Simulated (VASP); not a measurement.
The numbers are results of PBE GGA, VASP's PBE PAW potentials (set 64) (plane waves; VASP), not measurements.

A VASP calculation is set up with these files.

INCAR:
```
SYSTEM = GaAs
PREC = Accurate
ENCUT = 300
EDIFF = 1E-6
NELM = 100
ALGO = Normal
LREAL = .FALSE.
LASPH = .TRUE.
ISMEAR = 0
SIGMA = 0.2
GGA = PE
LMAXMIX = 4
LWAVE = .FALSE.
LCHARG = .FALSE.
ISIF = 2
```

KPOINTS:
```
Automatic mesh
0
Gamma
7 7 7
0 0 0
```

POSCAR:
```
GaAs
1
    0.0000000000     2.9346040000     2.9346040000
    2.9346040000     0.0000000000     2.9346040000
    2.9346040000     2.9346040000     0.0000000000
Ga As
1 1
Direct
  0.0000000000   0.0000000000   0.0000000000
  0.2500000000   0.2500000000   0.2500000000
```

POTCAR, in this order: Ga_d As (PBE.64 set). Program: vasp_std.

What VASP printed:

**OSZICAR**
```
       N       E                     dE             d eps       ncg     rms          rms(c)
DAV:   1     0.656402837662E+02    0.65640E+02   -0.72500E+03   530   0.137E+03
DAV:   2    -0.339359427477E+01   -0.69034E+02   -0.66561E+02   580   0.258E+02
DAV:   3    -0.829766508692E+01   -0.49041E+01   -0.48870E+01   640   0.653E+01
DAV:   4    -0.837330170431E+01   -0.75637E-01   -0.75601E-01   604   0.899E+00
DAV:   5    -0.837457090900E+01   -0.12692E-02   -0.12692E-02   656   0.948E-01    0.261E+00
DAV:   6    -0.824676159298E+01    0.12781E+00   -0.25427E-01   793   0.833E+00    0.156E+00
DAV:   7    -0.823410816459E+01    0.12653E-01   -0.57752E-02   643   0.172E+00    0.553E-01
DAV:   8    -0.823513959896E+01   -0.10314E-02   -0.92532E-03   580   0.127E+00    0.790E-02
DAV:   9    -0.823554642599E+01   -0.40683E-03   -0.10415E-03   649   0.469E-01    0.579E-02
DAV:  10    -0.823561636143E+01   -0.69935E-04   -0.73206E-05   600   0.804E-02    0.312E-02
DAV:  11    -0.823567626218E+01   -0.59901E-04   -0.98421E-05   565   0.814E-02    0.509E-03
DAV:  12    -0.823567667982E+01   -0.41764E-06   -0.15262E-06   496   0.177E-02
   1 F= -.82356767E+01 E0= -.82350644E+01  d E =-.122449E-02
```

OUTCAR:
```
------------------------ aborting loop because EDIFF is reached ----------------------------------------
  FORCE on cell =-STRESS in cart. coord.  units (eV):
  Direction    XX          YY          ZZ          XY          YZ          ZX
  --------------------------------------------------------------------------------------
  Total       -1.0128845     -1.0128845     -1.0128845      0.0000000     -0.0000000      0.0000000
  in kB      -32.1064295    -32.1064295    -32.1064295      0.0000000     -0.0000000      0.0000000
  external PRESSURE =     -32.1064295 kB  Pullay stress =       0.0000000 kB
  volume of cell :       50.55
      direct lattice vectors                 reciprocal lattice vectors
     0.000000000  2.934604000  2.934604000    -0.170380740  0.170380740  0.170380740
     2.934604000  0.000000000  2.934604000     0.170380740 -0.170380740  0.170380740
     2.934604000  2.934604000  0.000000000     0.170380740  0.170380740 -0.170380740
  FREE ENERGIE OF THE ION-ELECTRON SYSTEM (eV)
  ---------------------------------------------------
  free  energy   TOTEN  =        -8.2356766798 eV

  energy  without entropy=       -8.2344521891  energy(sigma->0) =       -8.23506443
```
(Selected blocks of OUTCAR.)

At this cut-off the stress carries a Pulay error, which pulls relaxed volumes low.

The structure is zinc-blende GaAs from a computed database's entry, with the cell scaled to a larger volume than the PBE equilibrium and not relaxed. The negative pressure comes mostly from this stretch: the cell would shrink if relaxed.
